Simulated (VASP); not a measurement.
Consider the following.

```
Be
1.0
    1.13335    -1.96302     0.00000
    1.13335     1.96302     0.00000
    0.00000     0.00000     3.55749
Be
2
Direct
  0.33333   0.66667   0.25000
  0.66667   0.33333   0.75000
```

Method: PBE GGA, VASP's PBE PAW potentials (set 64) (plane waves; VASP). Settings: 480 eV cut-off, 24×24×12 Γ-centred mesh, first-order Methfessel-Paxton smearing of 0.10 eV, potentials Be.

Each row applies one change to this cell, which was relaxed at other settings and keeps the small stress of the first row; at a fixed cut-off the stress holds a Pulay part, so it need not integrate to ΔE exactly. Stress is in GPa, positive when the cell is compressed.

```tsv
change	ΔE (meV/atom)	σxx	σyy	σzz	largest shear component, with its sign (GPa)	largest force (eV/Å)
none	0.0	-0.08	-0.08	0.41	0.00	0.000
uniaxial strain of +0.5 % along z	0.1	-0.17	-0.17	-1.42	0.00	0.000
uniaxial strain of -0.5 % along z	0.3	0.03	0.03	2.26	0.00	0.000
uniaxial strain of +1.0 % along z	0.7	-0.24	-0.24	-3.21	0.00	0.000
uniaxial strain of -1.0 % along z	1.1	0.13	0.13	4.21	0.00	0.000
uniaxial strain of +1.5 % along z	1.7	-0.31	-0.31	-4.96	0.00	0.000
uniaxial strain of -1.5 % along z	2.4	0.18	0.18	6.29	0.00	0.000
uniaxial strain of +2.0 % along z	3.2	-0.38	-0.38	-6.65	0.00	0.000
uniaxial strain of -2.0 % along z	4.2	0.27	0.27	8.37	0.00	0.000
uniaxial strain of +2.5 % along z	5.0	-0.43	-0.43	-8.31	0.00	0.000
uniaxial strain of -2.5 % along z	6.6	0.43	0.43	10.41	0.00	0.000
uniaxial strain of +3.0 % along z	7.3	-0.47	-0.47	-9.94	0.00	0.000
uniaxial strain of -3.0 % along z	9.4	0.61	0.61	12.46	0.00	0.000
```

Failed runs are left out, and for metals the shear rows, which the mesh's noise covers.

The compound is Be in the hcp structure.
